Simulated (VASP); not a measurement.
VASP runs on MnAs (NiAs type) share one base input (PBE GGA, plane waves, VASP's PBE PAW potentials (set 64)) and change the settings named in each case.

INCAR:
```
SYSTEM  =  MnAs
PREC  =  Accurate; ENCUT  =  400; LREAL  =  .False.
LASPH  =  .True.
EDIFF  =  1E-6; NELM  =  100; ALGO  =  Normal
LMAXMIX  =  4
ISMEAR  =  1; SIGMA  =  0.1
GGA  =  PE
MAGMOM  =  2*3.6 2*0.0
ISPIN  =  2
ISIF  =  2
LWAVE  =  .False.; LCHARG  =  .False.; LORBIT  =  10
```

File POSCAR:
```
MnAs
1
    1.8972000000    -3.2860460000     0.0000000000
    1.8972000000     3.2860460000     0.0000000000
    0.0000000000     0.0000000000     5.8140000000
Mn As
2 2
Direct
  0.0000000000   0.0000000000   0.5000000000
  0.0000000000   0.0000000000   0.0000000000
  0.3333330000   0.6666670000   0.2500000000
  0.6666670000   0.3333330000   0.7500000000
```

KPOINTS:
```
Automatic mesh
0
Gamma
8 8 5
0 0 0
```

POTCAR, in this order: Mn_pv As (PBE.64 set). Program: vasp_std.

```csv
change,E(σ→0) (eV/atom),pressure (GPa),moment (μB),−TS (eV)
base run,-7.0175,-6.67,6.84,0.0000
"ISPIN = 1, the spin start removed",-6.4975,-23.24,-,0.0016
MAGMOM = 0 0 0 0,-6.4975,-23.24,0.00,0.0016
MAGMOM = 0.72 0.72 0.0 0.0,-7.0175,-6.69,6.84,0.0000
MAGMOM = 5.6 5.6 0.0 0.0,-7.0175,-6.71,6.84,0.0000
MAGMOM = 3.6 -3.6 0.0 0.0,(withheld),(withheld),0.00,0.0004
NUPDOWN = 0,-6.4975,-23.24,0.00,0.0016
NUPDOWN = 1,(withheld),(withheld),1.00,-0.0009
NUPDOWN = 2,-6.6139,-21.21,2.00,0.0003
NUPDOWN = 5,-6.9209,-14.60,5.00,-0.0016
NUPDOWN = 7,-7.0165,-5.96,7.00,0.0004
```

Question: Complete the blanks.

Answer: 
- NUPDOWN = 1, E(σ→0) (eV/atom): -6.5364
- NUPDOWN = 1, pressure (GPa): -21.54
- MAGMOM = 3.6 -3.6 0.0 0.0, E(σ→0) (eV/atom): -6.9701
- MAGMOM = 3.6 -3.6 0.0 0.0, pressure (GPa): -9.00

Left out are runs that ran out of time, are held back, or changed the cell or the kind of run, fixed moments of cells without a moment, rows past the twelfth, gaps on odd meshes, pressures of charged cells and columns that move by less than the noise.

The compound is MnAs in the NiAs type structure. The cell was not relaxed at this level.
